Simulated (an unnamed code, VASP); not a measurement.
**One calculation of CaP5, two programs**

File INCAR:

```
ALGO = Normal ; EDIFF = 1E-7
EDIFFG = -0.04 ; ENCUT = 600
GGA = PE ; IBRION = 2
ISIF = 3 ; ISMEAR = 0
LASPH = T ; LCHARG = F
LREAL = F ; LWAVE = F
NELM = 60 ; NSW = 90
PREC = Accurate ; SIGMA = 0.1
```

KPOINTS

```
k-points
0
Gamma
  6 6 4
```

Contents of POSCAR:

```
CaP5
1.0
    5.6303448800      0.0000000000      0.0000000000
   -2.8151724400      4.8760217000      0.0000000000
    0.0000000000      0.0000000000      4.6938824600
Ca P
1 5
Direct
    0.0000000000      0.0000000000      0.0000000000
    0.5000000000      0.0000000000      0.5000000000
    0.5000000000      0.5000000000      0.5000000000
    0.0000000000      0.5000000000      0.5000000000
    0.3333333300      0.6666666700      0.0000000000
    0.6666666700      0.3333333300      0.0000000000
```

Input for the unnamed code:

```yaml
crystal:
  lattice:
    - [5.63034488, 0.0, 0.0]
    - [-2.81517244, 4.8760217, 0.0]
    - [0.0, 0.0, 4.69388246]
  atoms:
    - { symbol: Ca, position: [0.0, 0.0, 0.0] }
    - { symbol: P, position: [0.5, 0.0, 0.5] }
    - { symbol: P, position: [0.5, 0.5, 0.5] }
    - { symbol: P, position: [0.0, 0.5, 0.5] }
    - { symbol: P, position: [0.33333333, 0.66666667, 0.0] }
    - { symbol: P, position: [0.66666667, 0.33333333, 0.0] }
basis:
  ecutwfc: 420
kpoints:
  mp_grid: { grid: [6, 6, 4] }
hamiltonian:
  xc: pbe
scf:
  occupations: { method: gaussian, width: 0.1 }
  lower_state_search: "off"
output:
  forces: true
  stress: true
  eigenvalues: true
relax:
  adjacent_minimum: "off"
  f_tol: 0.04
  max_steps: 70
  cell: { stress_tol: 0.4 }
```

Change from the starting cell: species swapped into the YFe5 type (P6/mmm, No. 191).

Alike in both runs: task relaxation of cell and atoms; functional PBE; k mesh 6 × 6 × 4; occupations gaussian, width 0.1 eV; no spin polarisation.

```csv
,VASP,unnamed code
version,VASP 6.6.1,unnamed code
potentials or method,"VASP PAW PBE potentials, release 64 (Ca_sv, P)","scalar-relativistic, plane waves, PAW"
plane-wave cutoff (eV),600,420
valence electrons in the cell,35,35
```

VASP gave:

```
gap on the k mesh at the Fermi level, each at its own relaxed structure (eV) : none
relaxed volume (Å³/atom)                                                     : 17.29
relaxed cell length with the largest relative difference (Å)                 : 5.327
energy change over the relaxation (meV/atom)                                 : -169
```

Task: Which values does the unnamed code return?

Result: gap on the k mesh at the Fermi level, each at its own relaxed structure (eV): none; relaxed volume (Å³/atom): 17.41; relaxed cell length with the largest relative difference (Å): 5.340; energy change over the relaxation (meV/atom): -169.

A gap of «none» marks a metal or a gap that the smearing closes.

Caveats: the volume moved by over 15 %.

How long it took:

|  | unnamed code | VASP |
| --- | --- | --- |
| wall time | 13 s | not given |
| run on | 1 thread | 1 core |
| processor | Intel Xeon 6975P-C (Granite Rapids) | Intel Xeon Platinum 8375C (Ice Lake) |
| launch command | `dft run input.yaml --threads 1 --pin off --max-ram 2048MiB --backend cpu --events-out ev --progress --plain --runs-dir out` | `mpirun -np 1 vasp_std > vasp.out` |

Each time is that of a single run on a shared host, so it is rough. The unnamed code's time covers its whole relaxation, of 6 steps. The unnamed code was a development build. These times show the scale of the cost.
